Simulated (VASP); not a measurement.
Here is the system:

```
CELL_PARAMETERS angstrom
      8.69681     0.00000     0.00000
     -4.34841     7.53166     0.00000
      0.00000     0.00000    25.77328
ATOMIC_POSITIONS crystal
  Cs 0.33333 0.66667 0.32780
  Cs 0.00000 0.00000 0.39668
  Cs 0.66667 0.33333 0.46556
  Cs 0.33333 0.66667 0.53444
  Cs 0.00000 0.00000 0.60332
  Cs 0.66667 0.33333 0.67220
```

Computed with PBE GGA, VASP's PBE PAW potentials (set 64) (plane waves; VASP). Settings: PREC = Normal, EDIFF = 1E-5, 400 eV cut-off, 4×4×1 Γ-centred mesh, first-order Methfessel-Paxton smearing of 0.10 eV, potentials Cs_sv.

**Question.** The ions are relaxed. Which structure does the run end with?

**Answer.** 
```
CELL_PARAMETERS angstrom
      8.69681     0.00000     0.00000
     -4.34841     7.53166     0.00000
      0.00000     0.00000    25.77328
ATOMIC_POSITIONS crystal
  Cs 0.33333 0.66667 0.33830
  Cs 0.00000 0.00000 0.40030
  Cs 0.66667 0.33333 0.45834
  Cs 0.33333 0.66667 0.54166
  Cs 0.00000 0.00000 0.59970
  Cs 0.66667 0.33333 0.66170
```

**Question.** How much energy does the relaxation gain?

**Answer.** The energy (σ→0) changes by -5.9 meV/atom, in 7 ionic steps.

The cell is a thin slab with vacuum, built from Cs (bcc): (111) face.
